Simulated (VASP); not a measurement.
TePd:

```
Pd Te
1.0
     4.03477    0.00000    0.00000
    -2.01739    3.49422    0.00000
     0.00000    0.00000    3.93774
Pd Te
1 1
Direct
  0.00000 0.00000 0.00000
  0.66667 0.33333 0.50000
```

Measurements of this composition are mostly on another form, of space group No. 194.

Base run:

| Property | Result |
| --- | --- |
| Program | VASP 6.6.1 |
| Functional | LDA |
| Potentials or basis | VASP PAW LDA potentials, release 64 (Pd, Te) |
| Cutoff | 520 eV |
| k mesh | 5 × 5 × 5 |
| Occupations | gaussian, width 0.05 eV |
| Spin | collinear spin, ferromagnetic start |
| Starting moments | [0.5, 0.0] μB |
| Hubbard terms | Pd d U = 6 eV |

Its results: pressure -17.2 GPa.

Problem. The run is repeated on the same cell with these changes: further incar settings from ALGO = Fast; EDIFF = 1e-06; NBANDS = 19 to ALGO = Normal; EDIFF = 1e-06; fixed moment from none to 3 μB. What comes out?

Solution. Pressure -6.9 GPa; site moments Pd +1.43; Te +0.81 μB.

Caveats: the U is typed as a test and isn't derived for this compound; the moment is held away from its start (some runs); the total moment is fixed, so each spin has its own Fermi level (some runs).

Run times: of two timed runs behind this (LDA+U single point; inputs of 2 atoms), the shorter needed 28 s of wall time and the longer 63 s, on one MPI rank of Intel Xeon Platinum 8375C (Ice Lake). Launch command: `mpirun -np 1 vasp_std > vasp.out`. The hosts were shared, so the times are rough.
